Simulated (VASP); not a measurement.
Given:

```
MgSe
1.0
    0.00000     2.72382     2.72382
    2.72382     0.00000     2.72382
    2.72382     2.72382     0.00000
Mg Se
1 1
Direct
  0.00000   0.00000   0.00000
  0.50000   0.50000   0.50000
```

The numbers are results of PBEsol GGA, VASP's PBE PAW potentials (set 64) (plane waves; VASP), not measurements. Numerical set-up: 480 eV cut-off, 8×8×8 Γ-centred mesh, Gaussian smearing of 0.050 eV, potentials Mg Se.

Each relaxation starts from this cell; other phases were not tried.

### Question
The cell is relaxed at 2 GPa. What happens?

### Answer
The volume per atom goes from 20.21 to 19.64 Å³ (-2.8 %), and the cell becomes a = b = c = 5.3960 Å, α = β = γ = 90.00°, space group Fm-3m. The gap on the mesh goes from 1.76 to 1.81 eV.

### Question
The cell is relaxed at 5 GPa. What happens?

### Answer
The volume per atom goes from 20.21 to 18.91 Å³ (-6.4 %), and the cell becomes a = b = c = 5.328 Å, α = β = γ = 90.00°, space group Fm-3m. The gap on the mesh goes from 1.76 to 1.87 eV.

Failed runs are left out, and for metals the shear rows, which the mesh's noise covers.

The compound is MgSe in the rock salt structure.
